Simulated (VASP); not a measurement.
All values below come from PBE GGA, VASP's PBE PAW potentials (set 64) (plane waves; VASP).

VASP ran on this input.

INCAR:
```
! general
SYSTEM   =  PbO2
PREC     =  Accurate
ENCUT    =  620   ! plane-wave cut-off (eV)
LREAL    =  .FALSE.
LASPH    =  .TRUE.   ! aspherical one-centre terms

! electronic loop
EDIFF    =  1E-6   ! SCF stop (eV)
NELM     =  100   ! most electronic steps
ALGO     =  Normal   ! blocked Davidson
LMAXMIX  =  4   ! l cut-off of mixed one-centre charges

! smearing
ISMEAR   =  0   ! Gaussian
SIGMA    =  0.05

! functional
GGA      =  PE   ! PBE

! ions
IBRION   =  2
NSW      =  40   ! most ionic steps
ISIF     =  3
EDIFFG   =  -0.02   ! ionic stop
PSTRESS  =  200   ! kbar

! output
LWAVE    =  .FALSE.
LCHARG   =  .FALSE.
```

File POSCAR:
```
PbO2
1.0
  4.7834958096   0.0000000000   0.0000000000
  0.0000000000   4.7834958096   0.0000000000
  0.0000000000   0.0000000000   3.4172945084
Pb O
2 4
Direct
  0.0000000000   0.0000000000   0.0000000000
  0.5000000000   0.5000000000   0.5000000000
  0.3071714567   0.3071714567   0.0000000000
  0.8071714567   0.1928285433   0.5000000000
  0.1928285433   0.8071714567   0.5000000000
  0.6928285433   0.6928285433   1.0000000000
```

### KPOINTS
```
Regular mesh
0
Gamma
  5 5 7
0 0 0
```

POTCAR, in this order: Pb_d O (PBE.64 set). Program: vasp_std.

Output of the run:

File OSZICAR:
```
       N       E                     dE             d eps       ncg     rms          rms(c)
DAV:   1     0.750155460297E+03    0.75016E+03   -0.29554E+04  1488   0.237E+03
DAV:   2     0.664631828921E+02   -0.68369E+03   -0.65923E+03  1649   0.613E+02
DAV:   3    -0.330341551556E+02   -0.99497E+02   -0.97511E+02  1914   0.247E+02
DAV:   4    -0.371569706794E+02   -0.41228E+01   -0.41086E+01  1804   0.535E+01
DAV:   5    -0.373304527655E+02   -0.17348E+00   -0.17345E+00  1992   0.104E+01    0.145E+01
DAV:   6    -0.312417116547E+02    0.60887E+01   -0.25450E+01  2308   0.613E+01    0.427E+00
DAV:   7    -0.313134789350E+02   -0.71767E-01   -0.18265E+00  1614   0.101E+01    0.276E+00
DAV:   8    -0.313094000856E+02    0.40788E-02   -0.44537E-01  2349   0.797E+00    0.116E+00
DAV:   9    -0.312798472635E+02    0.29553E-01   -0.11973E-01  2412   0.486E+00    0.136E-01
DAV:  10    -0.312811410789E+02   -0.12938E-02   -0.97969E-03  1868   0.698E-01    0.114E-01
DAV:  11    -0.312811398471E+02    0.12318E-05   -0.47492E-04  2239   0.280E-01    0.313E-02
DAV:  12    -0.312811318530E+02    0.79941E-05   -0.67843E-05  2338   0.989E-02    0.874E-03
DAV:  13    -0.312811306582E+02    0.11948E-05   -0.10793E-05  2177   0.404E-02    0.227E-03
DAV:  14    -0.312811310939E+02   -0.43568E-06   -0.12698E-06  1203   0.994E-03
   1 F= -.21520169E+02 E0= -.21519935E+02  d E =-.215202E+02
```

File OUTCAR:
```
------------------------ aborting loop because EDIFF is reached ----------------------------------------
  FORCE on cell =-STRESS in cart. coord.  units (eV):
  Direction    XX          YY          ZZ          XY          YZ          ZX
  --------------------------------------------------------------------------------------
  Total        9.6664515      9.6664515      9.6587295      0.0000000      0.0000000      0.0000000
  in kB      198.0635023    198.0635023    197.9052802      0.0000000      0.0000000      0.0000000
  external PRESSURE =      -1.9892384 kB  Pullay stress =     200.0000000 kB
  volume of cell :       78.19
      direct lattice vectors                 reciprocal lattice vectors
     4.783495810  0.000000000  0.000000000     0.209052133  0.000000000  0.000000000
     0.000000000  4.783495810  0.000000000     0.000000000  0.209052133  0.000000000
     0.000000000  0.000000000  3.417294508     0.000000000  0.000000000  0.292629154
 POSITION                                       TOTAL-FORCE (eV/Angst)
 -----------------------------------------------------------------------------------
      0.00000      0.00000      0.00000         0.000000      0.000000     -0.000000
      2.39175      2.39175      1.70865         0.000000      0.000000     -0.000000
      1.46935      1.46935      0.00000         0.002188      0.002188      0.000000
      3.86110      0.92239      1.70865         0.002188     -0.002188     -0.000000
      0.92239      3.86110      1.70865        -0.002188      0.002188     -0.000000
      3.31414      3.31414      0.00000        -0.002188     -0.002188     -0.000000
 -----------------------------------------------------------------------------------
    total drift:                                0.000000     -0.000000     -0.000000
  FREE ENERGIE OF THE ION-ELECTRON SYSTEM (eV)
  ---------------------------------------------------
  free  energy   TOTEN  =       -31.2811310939 eV

  energy  without entropy=      -31.2806629927  energy(sigma->0) =      -31.28089704
  enthalpy is  TOTEN    =       -21.5201691929 eV   P V=        9.7609619010

 reached required accuracy - stopping structural energy minimisation
```
(Selected blocks of OUTCAR.)

The compound is PbO2 in the rutile structure. It was relaxed first under an external pressure of 20 GPa. The rutile symmetry was held throughout: real PbO2 turns into other structures well below this pressure, so this is not its stable phase here.
